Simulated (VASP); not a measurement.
OSZICAR of a VASP run on AsSi₂₁₅:

### OSZICAR
```
       N       E                     dE             d eps       ncg     rms          rms(c)
DAV:   1     0.389227556351E+04    0.38923E+04   -0.32328E+05  1092   0.113E+03
DAV:   2    -0.688482034747E+03   -0.45808E+04   -0.43460E+04  1422   0.207E+02
DAV:   3    -0.116608718258E+04   -0.47761E+03   -0.46882E+03  1332   0.611E+01
DAV:   4    -0.117969786643E+04   -0.13611E+02   -0.13497E+02  1296   0.125E+01
DAV:   5    -0.118010155792E+04   -0.40369E+00   -0.40286E+00  1272   0.224E+00    0.496E+01
RMM:   6    -0.116672457957E+04    0.13377E+02   -0.74011E+00  1092   0.233E+00    0.302E+01
RMM:   7    -0.116073857079E+04    0.59860E+01   -0.19269E+01  1111   0.387E+00    0.176E+00
RMM:   8    -0.116090999729E+04   -0.17143E+00   -0.18569E+00  1129   0.141E+00    0.107E+00
RMM:   9    -0.116097222823E+04   -0.62231E-01   -0.37987E-01  1100   0.627E-01    0.939E-01
RMM:  10    -0.116098489984E+04   -0.12672E-01   -0.60232E-02  1100   0.281E-01    0.459E-01
RMM:  11    -0.116099020200E+04   -0.53022E-02   -0.23864E-02  1101   0.179E-01    0.135E-01
RMM:  12    -0.116099038181E+04   -0.17981E-03   -0.74069E-03  1191   0.931E-02    0.176E-01
RMM:  13    -0.116099071372E+04   -0.33191E-03   -0.19459E-03  1125   0.491E-02    0.822E-02
RMM:  14    -0.116099068912E+04    0.24600E-04   -0.61355E-04  1093   0.268E-02    0.355E-02
RMM:  15    -0.116099070809E+04   -0.18974E-04   -0.14843E-04  1094   0.137E-02    0.199E-02
RMM:  16    -0.116099070251E+04    0.55855E-05   -0.31644E-05   796   0.653E-03
   1 F= -.11609907E+04 E0= -.11609572E+04  d E =-.116099E+04
       N       E                     dE             d eps       ncg     rms          rms(c)
DAV:   1    -0.116118829731E+04   -0.19759E+00   -0.49700E+00  1212   0.196E+00    0.950E-01
RMM:   2    -0.116122052178E+04   -0.32224E-01   -0.42064E-01  1092   0.577E-01    0.395E-01
RMM:   3    -0.116122575479E+04   -0.52330E-02   -0.71567E-02  1120   0.264E-01    0.255E-01
RMM:   4    -0.116122591746E+04   -0.16267E-03   -0.10204E-02  1145   0.114E-01    0.109E-01
RMM:   5    -0.116122608845E+04   -0.17099E-03   -0.24190E-03  1174   0.527E-02    0.376E-02
RMM:   6    -0.116122613895E+04   -0.50498E-04   -0.61989E-04  1194   0.241E-02    0.199E-02
RMM:   7    -0.116122614661E+04   -0.76594E-05   -0.10131E-04   882   0.101E-02    0.807E-03
RMM:   8    -0.116122614797E+04   -0.13648E-05   -0.23507E-05   697   0.468E-03
   2 F= -.11612261E+04 E0= -.11612086E+04  d E =-.235445E+00
       N       E                     dE             d eps       ncg     rms          rms(c)
DAV:   1    -0.116123495964E+04   -0.88130E-02   -0.41037E-01  1260   0.566E-01    0.266E-01
RMM:   2    -0.116123751162E+04   -0.25520E-02   -0.33820E-02  1092   0.166E-01    0.112E-01
RMM:   3    -0.116123799942E+04   -0.48780E-03   -0.60698E-03  1130   0.773E-02    0.624E-02
RMM:   4    -0.116123802484E+04   -0.25423E-04   -0.97462E-04  1126   0.337E-02    0.260E-02
RMM:   5    -0.116123804126E+04   -0.16419E-04   -0.19790E-04  1096   0.152E-02    0.125E-02
RMM:   6    -0.116123804455E+04   -0.32906E-05   -0.46237E-05   778   0.672E-03
   3 F= -.11612380E+04 E0= -.11612245E+04  d E =-.247342E+00
       N       E                     dE             d eps       ncg     rms          rms(c)
DAV:   1    -0.116126467507E+04   -0.26634E-01   -0.65276E-01  1188   0.776E-01    0.354E-01
RMM:   2    -0.116126869287E+04   -0.40178E-02   -0.47454E-02  1092   0.227E-01    0.150E-01
RMM:   3    -0.116126929288E+04   -0.60001E-03   -0.80413E-03  1119   0.104E-01    0.758E-02
RMM:   4    -0.116126933633E+04   -0.43448E-04   -0.13299E-03  1157   0.453E-02    0.334E-02
RMM:   5    -0.116126935709E+04   -0.20761E-04   -0.23740E-04  1133   0.185E-02    0.148E-02
RMM:   6    -0.116126936135E+04   -0.42612E-05   -0.51322E-05   812   0.804E-03
   4 F= -.11612694E+04 E0= -.11612587E+04  d E =-.313168E-01
       N       E                     dE             d eps       ncg     rms          rms(c)
DAV:   1    -0.116127188969E+04   -0.25326E-02   -0.13550E-01  1224   0.353E-01    0.162E-01
RMM:   2    -0.116127272827E+04   -0.83859E-03   -0.98771E-03  1092   0.104E-01    0.684E-02
RMM:   3    -0.116127285915E+04   -0.13088E-03   -0.17042E-03  1119   0.478E-02    0.341E-02
RMM:   4    -0.116127286839E+04   -0.92358E-05   -0.27608E-04  1140   0.208E-02    0.142E-02
RMM:   5    -0.116127287327E+04   -0.48826E-05   -0.54328E-05   815   0.864E-03
   5 F= -.11612729E+04 E0= -.11612635E+04  d E =-.348287E-01
       N       E                     dE             d eps       ncg     rms          rms(c)
DAV:   1    -0.116127593590E+04   -0.30675E-02   -0.83812E-02  1212   0.293E-01    0.146E-01
RMM:   2    -0.116127640029E+04   -0.46439E-03   -0.53656E-03  1092   0.835E-02    0.562E-02
RMM:   3    -0.116127646751E+04   -0.67226E-04   -0.94800E-04  1120   0.385E-02    0.270E-02
RMM:   4    -0.116127647693E+04   -0.94133E-05   -0.16802E-04  1140   0.169E-02    0.127E-02
RMM:   5    -0.116127647910E+04   -0.21696E-05   -0.27951E-05   724   0.707E-03
   6 F= -.11612765E+04 E0= -.11612669E+04  d E =-.360583E-02
       N       E                     dE             d eps       ncg     rms          rms(c)
DAV:   1    -0.116127669076E+04   -0.21384E-03   -0.10979E-02  1272   0.106E-01    0.528E-02
RMM:   2    -0.116127675366E+04   -0.62895E-04   -0.72041E-04  1092   0.307E-02    0.203E-02
RMM:   3    -0.116127676326E+04   -0.96074E-05   -0.12990E-04  1109   0.143E-02    0.100E-02
RMM:   4    -0.116127676452E+04   -0.12504E-05   -0.21734E-05   683   0.631E-03
   7 F= -.11612768E+04 E0= -.11612671E+04  d E =-.389125E-02
       N       E                     dE             d eps       ncg     rms          rms(c)
DAV:   1    -0.116127778832E+04   -0.10251E-02   -0.26653E-02  1188   0.169E-01    0.835E-02
RMM:   2    -0.116127791692E+04   -0.12860E-03   -0.14636E-03  1092   0.462E-02    0.324E-02
RMM:   3    -0.116127793391E+04   -0.16988E-04   -0.25225E-04  1115   0.212E-02    0.158E-02
RMM:   4    -0.116127793649E+04   -0.25829E-05   -0.47258E-05   869   0.949E-03
   8 F= -.11612779E+04 E0= -.11612680E+04  d E =-.117198E-02
```

Q: Which electronic solver shows in the log?

A: It is blocked Davidson (ALGO = Normal, or the opening steps of other solvers) and then RMM-DIIS (ALGO = Fast or VeryFast). The INCAR had ALGO = Fast.

Q: Can the final energy be trusted as converged?

A: The calculation finished and met its thresholds. It stopped with EDIFF = 1E-5, NELM = 100, NSW = 50 and EDIFFG = -0.03 after 8 ionic steps (PBE GGA, plane waves, VASP's PBE PAW potentials (set 64)). The cell is charged, with a uniform compensating background. The supercell is sampled at Γ alone, which is coarse: total energies, pressure and levels can be off, energies of defects by several tenths of an eV.

The cell is a supercell with a defect, built from Si (diamond): As_Si, charge -1. The run is not spin-polarised, so no state with unpaired spins was tried.
